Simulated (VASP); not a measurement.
OSZICAR of a VASP run on Li₂O (antifluorite):

**OSZICAR**
```
       N       E                     dE             d eps       ncg     rms          rms(c)
DAV:   1     0.381946361413E+02    0.38195E+02   -0.59384E+03   580   0.130E+03
DAV:   2    -0.113127379584E+02   -0.49507E+02   -0.46467E+02   682   0.233E+02
DAV:   3    -0.160243810571E+02   -0.47116E+01   -0.46940E+01  1002   0.604E+01
DAV:   4    -0.161112843576E+02   -0.86903E-01   -0.86773E-01   786   0.743E+00
DAV:   5    -0.161117806244E+02   -0.49627E-03   -0.49624E-03   816   0.516E-01    0.753E+00
DAV:   6    -0.143409967580E+02    0.17708E+01   -0.94438E+00   584   0.199E+01    0.278E+00
DAV:   7    -0.143195392136E+02    0.21458E-01   -0.20084E-01   664   0.397E+00    0.148E+00
DAV:   8    -0.143205568738E+02   -0.10177E-02   -0.56529E-02   706   0.297E+00    0.346E-01
DAV:   9    -0.143195220199E+02    0.10349E-02   -0.68503E-03   724   0.771E-01    0.105E-01
DAV:  10    -0.143199648711E+02   -0.44285E-03   -0.91062E-04   630   0.260E-01    0.453E-02
DAV:  11    -0.143199515393E+02    0.13332E-04   -0.37753E-05   780   0.795E-02    0.106E-02
DAV:  12    -0.143199522627E+02   -0.72339E-06   -0.43138E-06   704   0.218E-02
   1 F= -.15159948E+02 E0= -.15159948E+02  d E =-.151599E+02
```

Question: Which electronic solver shows in the log?

Answer: It is blocked Davidson (ALGO = Normal, or the opening steps of other solvers). The INCAR had ALGO = Normal.

Question: Can the final energy be trusted as converged?

Answer: The run converged. It stopped with EDIFF = 1E-6, NELM = 100, NSW = 60 and EDIFFG = -0.02 after 1 ionic step (PBE GGA with D3 dispersion (Becke-Johnson damping), plane waves, VASP's PBE PAW potentials (set 64)).

The compound is Li2O in the antifluorite structure. It was relaxed first, which changed the volume by -6 %. The start is the result of an earlier pass.
